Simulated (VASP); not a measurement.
Input for VASP

### INCAR
```
SYSTEM = MnAs
PREC = Accurate; ENCUT = 520; LREAL = F
LASPH = T
EDIFF = 1E-6; NELM = 100; ALGO = Normal
LMAXMIX = 4
ISMEAR = 1; SIGMA = 0.1
GGA = ML; LUSE_VDW = T; AGGAC = 0.0
ZAB_VDW = -1.8867
IBRION = 2; NSW = 60; ISIF = 3
EDIFFG = -0.02
LWAVE = F; LCHARG = F
```

POSCAR:
```
MnAs
1
    1.9390926406    -3.3586064142     0.0000000000
    1.9390926406     3.3586064142     0.0000000000
   -0.0000000000    -0.0000000000     4.8558448679
Mn As
2 2
Direct
  1.0000000000   0.0000000000   0.5000000000
  1.0000000000   0.0000000000   0.0000000000
  0.3333330000   0.6666670000   0.2500000000
  0.6666670000   0.3333330000   0.7500000000
```

File KPOINTS:
```
Automatic mesh
0
Gamma
8 8 6
0 0 0
```

POTCAR, in this order: Mn_pv As (PBE.64 set). Program: vasp_std.

Task: Write an equivalent input for Quantum ESPRESSO's pw.x.

Result: One equivalent input (not run):
```
&CONTROL
  calculation = 'vc-relax'
  pseudo_dir = './pseudo'
  outdir = './out'
  tprnfor = .true.
  tstress = .true.
  nstep = 60
  forc_conv_thr = 0.00078
/
&SYSTEM
  ibrav = 0
  nat = 4
  ntyp = 2
  ecutwfc = 96
  occupations = 'smearing'
  smearing = 'methfessel-paxton'
  degauss = 0.00735
  input_dft = 'vdw-df2'
/
&ELECTRONS
  conv_thr = 7.3e-08
  electron_maxstep = 100
/
&IONS
/
&CELL
/
ATOMIC_SPECIES
  Mn 54.938 Mn.upf
  As 74.922 As.upf
CELL_PARAMETERS angstrom
     1.9390926   -3.3586064    0.0000000
     1.9390926    3.3586064    0.0000000
    -0.0000000   -0.0000000    4.8558449
ATOMIC_POSITIONS crystal
  Mn   1.0000000  0.0000000  0.5000000
  Mn   1.0000000  0.0000000  0.0000000
  As   0.3333330  0.6666670  0.2500000
  As   0.6666670  0.3333330  0.7500000
K_POINTS automatic
  8 8 6 0 0 0
```
Limits of the translation: the potentials are each code's own (VASP's PAW set, PseudoDojo norm-conserving files in pw.x), so ENCUT and ecutwfc are chosen apart and not converted; conv_thr bounds pw.x's estimated SCF error, while EDIFF bounds the energy change between steps; forc_conv_thr acts on force components and is met together with etot_conv_thr.

The compound is MnAs in the NiAs type structure. This run relaxes it. Symmetry was kept, so distortions that lower it aren't found. The start is the result of an earlier pass.
